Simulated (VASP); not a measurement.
VASP runs on RbSb$_{2}$ (atoms displaced from the space group 12 structure) share one base input (LDA (Ceperley-Alder, Perdew-Zunger), plane waves, VASP's LDA PAW potentials (set 64)) and change the settings named in each case.

File POSCAR:
```
RbSb2
1
    7.0700450000    -2.1011800000     0.0000000000
    7.0700450000     2.1011800000     0.0000000000
   -2.3264200000     0.0000000000     8.4065730000
Rb Sb
2 4
Direct
  0.8283760000   0.8365820000   0.2942060000
  0.1580720000   0.1856890000   0.7062250000
  0.5468150000   0.5727150000   0.3105260000
  0.4564210000   0.4174670000   0.6857150000
  0.9180080000   0.8866880000   0.8856040000
  0.0923070000   0.1008590000   0.1177240000
```

KPOINTS:
```
K-points
0
Gamma
 3 3 2
0 0 0
```

INCAR:
```
# general
SYSTEM =RbSb2
PREC   =Accurate
ENCUT  =300
LREAL  =.FALSE.
LASPH  =.TRUE.

# electronic loop
EDIFF  =1E-6
NELM   =100
ALGO   =Normal
LMAXMIX=4

# smearing
ISMEAR =-1
SIGMA  =0.05

# ions
ISIF   =2

# output
LWAVE  =.FALSE.
LCHARG =.FALSE.
```

POTCAR, in this order: Rb_sv Sb (LDA.64 set). Program: vasp_std.

```
change                                                                                                                                                              E(σ→0) (eV/atom)  pressure (GPa)  largest force (eV/Å)    −TS (eV)
------------------------------------------------------------------------------------------------------------------------------------------------------------------  ----------------  --------------  --------------------  ----------
base run                                                                                                                                                                     -3.7909           -1.49                 0.624     -0.0050
GGA = PS, POTCAR Rb_sv Sb (PBE.64 set)                                                                                                                                       -3.6039           -0.55                 0.644     -0.0036
GGA_COMPAT = .FALSE., LNONCOLLINEAR = .TRUE., LSORBIT = .TRUE., MAGMOM = 0.0 0.0 0.0 0.0 0.0 0.0 0.0 0.0 0.0 0.0 0.0 0.0 0.0 0.0 0.0 0.0 0.0 0.0, program vasp_ncl           -3.8478      (withheld)            (withheld)  (withheld)
KPOINTS 2×2×1 Γ-centred mesh                                                                                                                                                 -3.6899           -1.09                 0.784     -0.0071
```

**Question.** Some entries are withheld; supply them.

**Answer.** 
- GGA_COMPAT = .FALSE., LNONCOLLINEAR = .TRUE., LSORBIT = .TRUE., MAGMOM = 0.0 0.0 0.0 0.0 0.0 0.0 0.0 0.0 0.0 0.0 0.0 0.0 0.0 0.0 0.0 0.0 0.0 0.0, program vasp_ncl, pressure (GPa): -1.42
- GGA_COMPAT = .FALSE., LNONCOLLINEAR = .TRUE., LSORBIT = .TRUE., MAGMOM = 0.0 0.0 0.0 0.0 0.0 0.0 0.0 0.0 0.0 0.0 0.0 0.0 0.0 0.0 0.0 0.0 0.0 0.0, program vasp_ncl, largest force (eV/Å): 0.605
- GGA_COMPAT = .FALSE., LNONCOLLINEAR = .TRUE., LSORBIT = .TRUE., MAGMOM = 0.0 0.0 0.0 0.0 0.0 0.0 0.0 0.0 0.0 0.0 0.0 0.0 0.0 0.0 0.0 0.0 0.0 0.0, program vasp_ncl, −TS (eV): -0.0062

Energies of different potentials or functionals have different zeros.  Unless said otherwise, spin-orbit coupling is left out, though it shifts the bands of the heavy elements here. At 300 eV the pressure can carry a Pulay error. The 3×3×2 mesh is coarse and not shown to be converged: the step to 2×2×1 moves energy, pressure and force by more than spin-orbit coupling does, so the values hold for this mesh only.

Left out are runs that ran out of time, are held back, or changed the cell or the kind of run, fixed moments of cells without a moment, rows past the twelfth, gaps on odd meshes, pressures of charged cells and columns that move by less than the noise.

The structure comes from a computed database's RbSb2 entry; how it stands against other phases isn't given here. The cell was not relaxed at this level, its atoms were moved at random.
